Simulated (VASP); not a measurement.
Computed with revPBE GGA, VASP's PBE PAW potentials (set 64) (plane waves; VASP 6.6.1).

A VASP calculation is set up with these files.

**POSCAR**
```
Yb
1
    0.0000000000     2.7969749959     2.7969749959
    2.7969749959     0.0000000000     2.7969749959
    2.7969749959     2.7969749959     0.0000000000
Yb
1
Direct
  0.0000000000   0.0000000000   0.0000000000
```

### INCAR
```
! general
SYSTEM =Yb
PREC   =Accurate
ENCUT  =520
LREAL  =.False.
LASPH  =.True.

! electronic loop
EDIFF  =1E-7
NELM   =100   ! most electronic steps
ALGO   =Normal   ! blocked Davidson
LMAXMIX=6   ! l cut-off of mixed one-centre charges

! smearing
ISMEAR =1
SIGMA  =0.1   ! width (eV)

! functional
GGA    =RE

! ions
ISIF   =2   ! forces and stress, cell fixed

! output
LWAVE  =.False.
LCHARG =.False.
```

### KPOINTS
```
Automatic mesh
0
Gamma
11 11 11
0 0 0
```

POTCAR, in this order: Yb_2 (PBE.64 set). Program: vasp_std.

What VASP printed:

### OUTCAR
```
 ion  position               nearest neighbor table
   1  0.000  0.000  0.000-
  LATTYP: Found a face centered cubic cell.
 ALAT       =     5.5939499918
 Subroutine PRICEL returns:
 Original cell was already a primitive cell.
 Subroutine GETGRP returns: Found 48 space group operations
The static configuration has the point symmetry O_h .
The dynamic configuration has the point symmetry O_h .
 Subroutine INISYM returns: Found 48 space group operations
 Subroutine IBZKPT returns following result:
 Found     56 irreducible k-points:

 Following reciprocal coordinates:
            Coordinates               Weight
  0.000000  0.000000  0.000000      1.000000
  0.090909  0.000000  0.000000      8.000000
  0.181818  0.000000  0.000000      8.000000
  0.272727  0.000000  0.000000      8.000000
  0.363636  0.000000  0.000000      8.000000
  0.454545  0.000000  0.000000      8.000000
  0.090909  0.090909  0.000000      6.000000
  0.181818  0.090909  0.000000     24.000000
  0.272727  0.090909  0.000000     24.000000
  0.363636  0.090909  0.000000     24.000000
...
```

OSZICAR:
```
       N       E                     dE             d eps       ncg     rms          rms(c)
DAV:   1     0.268545971412E+01    0.26855E+01   -0.43883E+03   920   0.850E+02
DAV:   2    -0.121137428476E+01   -0.38968E+01   -0.38676E+01  1112   0.473E+01
DAV:   3    -0.123902667664E+01   -0.27652E-01   -0.27628E-01  1352   0.464E+00
DAV:   4    -0.123908176849E+01   -0.55092E-04   -0.55092E-04  1168   0.174E-01
DAV:   5    -0.123908200969E+01   -0.24120E-06   -0.24121E-06  1288   0.818E-03    0.728E+00
DAV:   6    -0.124974940439E+01   -0.10667E-01   -0.20619E-03  1024   0.419E-01    0.437E+00
DAV:   7    -0.125633638812E+01   -0.65870E-02   -0.45758E-03  1064   0.677E-01    0.651E-02
DAV:   8    -0.125641785919E+01   -0.81471E-04   -0.10355E-04  1008   0.107E-01    0.155E-02
DAV:   9    -0.125642560876E+01   -0.77496E-05   -0.94410E-06  1336   0.338E-02    0.368E-03
DAV:  10    -0.125642441077E+01    0.11980E-05   -0.28222E-06  1008   0.134E-02    0.322E-03
DAV:  11    -0.125642448715E+01   -0.76384E-07   -0.62404E-08   800   0.237E-03
   1 F= -.12564245E+01 E0= -.12562648E+01  d E =-.478927E-03
```

**OUTCAR**
```
------------------------ aborting loop because EDIFF is reached ----------------------------------------
  FORCE on cell =-STRESS in cart. coord.  units (eV):
  Direction    XX          YY          ZZ          XY          YZ          ZX
  --------------------------------------------------------------------------------------
  Total       -0.1070517     -0.1070517     -0.1070517      0.0000000     -0.0000000      0.0000000
  in kB       -3.9192993     -3.9192993     -3.9192993      0.0000000     -0.0000000      0.0000000
  external PRESSURE =      -3.9192993 kB  Pullay stress =       0.0000000 kB
  volume of cell :       43.76
      direct lattice vectors                 reciprocal lattice vectors
     0.000000000  2.796974996  2.796974996    -0.178764558  0.178764558  0.178764558
     2.796974996  0.000000000  2.796974996     0.178764558 -0.178764558  0.178764558
     2.796974996  2.796974996  0.000000000     0.178764558  0.178764558 -0.178764558
 POSITION                                       TOTAL-FORCE (eV/Angst)
 -----------------------------------------------------------------------------------
      0.00000      0.00000      0.00000         0.000000      0.000000      0.000000
 -----------------------------------------------------------------------------------
    total drift:                               -0.000000     -0.000000     -0.000000
  FREE ENERGIE OF THE ION-ELECTRON SYSTEM (eV)
  ---------------------------------------------------
  free  energy   TOTEN  =        -1.2564244872 eV

  energy  without entropy=       -1.2559455603  energy(sigma->0) =       -1.25626484
```
(Selected blocks of OUTCAR.)

**OUTCAR**
```
 val. band max:        1.2271394333   @ k =  -0.3636   0.3636   0.0000

 cond. band min:       1.2462984703   @ k =  -0.4545   0.1818   0.0000


 Fermi energy:         1.2429163526

 k-point     1 :       0.0000    0.0000    0.0000
  band No.  band energies     occupation
      1     -22.1075      2.00000
      2     -22.1075      2.00000
      3     -22.1075      2.00000
      4      -3.4411      2.00000
      5       4.2260      0.00000
      6       4.2260      0.00000
      7       4.2260      0.00000
      8       6.0529      0.00000

 k-point     2 :       0.0909    0.0000    0.0000
  band No.  band energies     occupation
      1     -22.1226      2.00000
      2     -22.1096      2.00000
      3     -22.1096      2.00000
      4      -3.2816      2.00000
      5       3.9617      0.00000
      6       4.3003      0.00000
      7       4.3003      0.00000
      8       5.9435      0.00000

 k-point     3 :       0.1818    0.0000    0.0000
  band No.  band energies     occupation
      1     -22.1628      2.00000
      2     -22.1152      2.00000
      3     -22.1152      2.00000
      4      -2.8190      2.00000
      5       3.3593      0.00000
      6       4.4249      0.00000
      7       4.4249      0.00000
      8       5.8197      0.00000

 k-point     4 :       0.2727    0.0000    0.0000
  band No.  band energies     occupation
      1     -22.2146      2.00000
      2     -22.1225      2.00000
      3     -22.1225      2.00000
      4      -2.1046      2.00000
      5       2.6661     -0.00000
      6       4.3624      0.00000
      7       4.3624      0.00000
      8       6.0760      0.00000

 k-point     5 :       0.3636    0.0000    0.0000
  band No.  band energies     occupation
      1     -22.2617      2.00000
      2     -22.1292      2.00000
      3     -22.1292      2.00000
      4      -1.2409      2.00000
      5       1.9749     -0.00000
      6       4.1676      0.00000
      7       4.1676      0.00000
...
```

The 4f electrons are frozen in the core of the lanthanide potential, so the filled 4f levels are missing from the bands. Divalent Yb has a full 4f shell, so no 4f moment is lost.

The compound is Yb in the fcc structure. This cell is one point of a volume scan, at 1.03 of the reference volume.
